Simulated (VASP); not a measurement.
Method: PBE GGA, VASP's PBE PAW potentials (set 64) (plane waves; VASP).

VASP input:

**POSCAR**
```
SrF2
5.7684180
  0.0000000000   0.5000000000   0.5000000000
  0.5000000000   0.0000000000   0.5000000000
  0.5000000000   0.5000000000   0.0000000000
Sr F
1 2
direct
  0.0000000000   0.0000000000   0.0000000000
  0.7500000000   0.7500000000   0.7500000000
  0.2500000000   0.2500000000   0.2500000000
```

**INCAR**
```
SYSTEM = SrF2
PREC = Accurate
ENCUT = 240
EDIFF = 1E-6
NELM = 100
ALGO = Normal
LREAL = .FALSE.
LASPH = .TRUE.
ISMEAR = 0
SIGMA = 0.05
GGA = PE
LMAXMIX = 4
LWAVE = .FALSE.
LCHARG = .FALSE.
ISIF = 2
```

**KPOINTS**
```
Automatic mesh
0
Gamma
6 6 6
0.5 0.5 0.5
```

POTCAR, in this order: Sr_sv F (PBE.64 set). Program: vasp_std.

### Question
What will the output report for the number of irreducible k-points (NKPTS), largest plane-wave count, number of space-group operations, FFT grid (NGX, NGY, NGZ)?

### Answer

The number of irreducible k-points (NKPTS) comes out as 28 and the largest plane-wave count is 411. The number of space-group operations is 48 and the FFT grid (NGX, NGY, NGZ) is 24 × 24 × 24.

The structure comes from a computed database's SrF2 entry; how it stands against other phases isn't given here. The cell was not relaxed at this level. The run is one of a series of settings (ENCUT = 240, KPOINTS 6×6×6 Γ-centred mesh shifted by (0.5, 0.5, 0.5) against the base run), some of them coarse on purpose.
